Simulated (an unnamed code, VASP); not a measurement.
**One calculation of BeN, two programs**

INCAR

```
ALGO = Normal
EDIFF = 1E-6
EDIFFG = -0.04
ENCUT = 600
GGA = PE
IBRION = 2
ISIF = 3
ISMEAR = 0
LASPH = T
LCHARG = F
LREAL = F
LWAVE = F
NELM = 100
NSW = 90
PREC = Accurate
SIGMA = 0.1
```

The input KPOINTS:

```
k-points
0
Gamma
  6 6 4
```

Contents of POSCAR:

```
BeN
1.0
    3.4982527100      0.0000000000      0.0000000000
   -1.7491263600      3.0295757200      0.0000000000
    0.0000000000      0.0000000000      6.9086508700
Be N
4 4
Direct
    0.3333333300      0.6666666700      0.2626825500
    0.6666666700      0.3333333300      0.2626825500
    0.6666666700      0.3333333300      0.7373174500
    0.3333333300      0.6666666700      0.7373174500
    0.3333333300      0.6666666700      0.5000000000
    0.6666666700      0.3333333300      0.5000000000
    0.3333333300      0.6666666700      0.0000000000
    0.6666666700      0.3333333300      0.0000000000
```

Input for the unnamed code:

```yaml
crystal:
  lattice:
    - [3.49825271, 0.0, 0.0]
    - [-1.74912636, 3.02957572, 0.0]
    - [0.0, 0.0, 6.90865087]
  atoms:
    - { symbol: Be, position: [0.33333333, 0.66666667, 0.26268255] }
    - { symbol: Be, position: [0.66666667, 0.33333333, 0.26268255] }
    - { symbol: Be, position: [0.66666667, 0.33333333, 0.73731745] }
    - { symbol: Be, position: [0.33333333, 0.66666667, 0.73731745] }
    - { symbol: "N", position: [0.33333333, 0.66666667, 0.5] }
    - { symbol: "N", position: [0.66666667, 0.33333333, 0.5] }
    - { symbol: "N", position: [0.33333333, 0.66666667, 0.0] }
    - { symbol: "N", position: [0.66666667, 0.33333333, 0.0] }
basis:
  ecutwfc: 420
kpoints:
  mp_grid: { grid: [6, 6, 4] }
hamiltonian:
  xc: pbe
scf:
  occupations: { method: gaussian, width: 0.1 }
  lower_state_search: "off"
output:
  forces: true
  stress: true
  eigenvalues: true
relax:
  adjacent_minimum: "off"
  f_tol: 0.04
  max_steps: 70
  cell: { stress_tol: 0.4 }
```

Alike in both runs: task relaxation of cell and atoms; functional PBE; k mesh 6 × 6 × 4; occupations gaussian, width 0.1 eV; no spin polarisation.

```csv
,VASP,unnamed code
version,VASP 6.6.1,unnamed code
potentials or method,"VASP PAW PBE potentials, release 64 (Be, N)","scalar-relativistic, plane waves, PAW"
plane-wave cutoff (eV),600,420
valence electrons in the cell,28,28
```

```csv
,VASP,unnamed code,unnamed code less VASP
"gap on the k mesh at the Fermi level, each at its own relaxed structure (eV)",none,none,-
relaxed volume (Å³/atom),13.13,14.40,+1.270
relaxed cell length with the largest relative difference (Å),4.481,4.689,+0.2078
energy change over the relaxation (meV/atom),-951,-985,-34.7
```

A gap of «none» marks a metal or a gap that the smearing closes. One of these differences is far larger than is usual between the two programs; its cause wasn't traced.

Caveats: the volume moved by over 15 % (VASP).

Time and hardware:

- unnamed code: 30 s of wall time on 1 thread of an Intel Xeon Platinum 8375C (Ice Lake), started by `dft run input.yaml --threads 1 --pin off --max-ram 2048MiB --backend cpu --events-out ev --progress --plain --runs-dir out`.

Each run was timed once on a shared host, so it is rough. The unnamed code's time covers its whole relaxation, of 16 steps. The unnamed code was a development build. These times show the scale of the cost.
